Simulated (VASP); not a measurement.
Data:

```
NbC
1.0
    0.00000     2.28613     2.24131
    2.28613     0.00000     2.24131
    2.28613     2.28613     0.00000
Nb C
1 1
Cartesian
  0.00000   0.00000   0.00000
  2.28613   2.28613   2.24131
```

Calculation: PBE GGA, VASP's PBE PAW potentials (set 64) (plane waves; VASP 6.6.1). Settings: 600 eV cut-off, 14×14×14 Γ-centred mesh, first-order Methfessel-Paxton smearing of 0.10 eV, potentials Nb_sv C.

What does the run give for the energy per atom (σ→0), pressure, band gap (on the k-mesh) with the smallest direct gap where there is one?

| Item | Value |
|---|---|
| band gap (on the k-mesh) | none (metal, semimetal or under 0.01 eV) |
| energy per atom (σ→0) | -10.253 eV/atom |
| pressure | -10.79 GPa |

The compound is NbC in the rock salt structure. This cell was strained or had an atom moved on purpose. The electron count is odd and the run is not spin-polarised, which forces a metal. VASP warned that the highest band is occupied, so more bands are needed.
